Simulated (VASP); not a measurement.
Level of theory: PBE GGA, VASP's PBE PAW potentials (set 64) (plane waves; VASP).

VASP input:

### KPOINTS
```
kpoints
0
G
  12 12 12
0 0 0
```

**POSCAR**
```
NbC
3.2239830
  0.0000000000   0.7071067062   0.7071067062
  0.7071067062   0.0000000000   0.7071067062
  0.7071067062   0.7071067062   0.0000000000
Nb C
1 1
Direct
  0.0000000000   0.0000000000   0.0000000000
  0.5000000000   0.5000000000   0.5000000000
```

### INCAR
```
SYSTEM = NbC
PREC = Accurate
ENCUT = 520
EDIFF = 1E-5
NELM = 100
ALGO = Normal
LREAL = .FALSE.
LASPH = .TRUE.
ISMEAR = 1
SIGMA = 0.1
GGA = PE
LMAXMIX = 4
LWAVE = .FALSE.
LCHARG = .FALSE.
ISIF = 2
```

POTCAR, in this order: Nb_sv C (PBE.64 set). Program: vasp_std.

Estimate the energy per atom (σ→0), pressure, band gap (on the k-mesh).

The energy per atom (σ→0) is -10242 meV/atom and the band gap (on the k-mesh) is none (metal, semimetal or under 0.01 eV). The pressure comes out as -13.81 GPa.

**OSZICAR**
```
...
DAV:   6    -0.206794223188E+02    0.36392E+01   -0.20724E+01  2668   0.384E+01    0.394E+00
DAV:   7    -0.204943141756E+02    0.18511E+00   -0.10020E+00  2556   0.102E+01    0.214E+00
DAV:   8    -0.204876813505E+02    0.66328E-02   -0.13327E-01  2528   0.428E+00    0.701E-01
DAV:   9    -0.204849968456E+02    0.26845E-02   -0.18913E-02  2624   0.147E+00    0.325E-01
DAV:  10    -0.204853212489E+02   -0.32440E-03   -0.10968E-03  2412   0.447E-01    0.801E-02
DAV:  11    -0.204852918894E+02    0.29359E-04   -0.27713E-04  2504   0.144E-01    0.228E-02
DAV:  12    -0.204852928387E+02   -0.94921E-06   -0.16203E-05  1824   0.409E-02
   1 F= -.20485293E+02 E0= -.20484801E+02  d E =-.147633E-02
```

The compound is NbC in the rock salt structure. The cell was not relaxed at this level. The run is one of a series of settings (EDIFF = 1E-5 against the base run), some of them coarse on purpose. The electron count is odd and the run is not spin-polarised, which forces a metal.
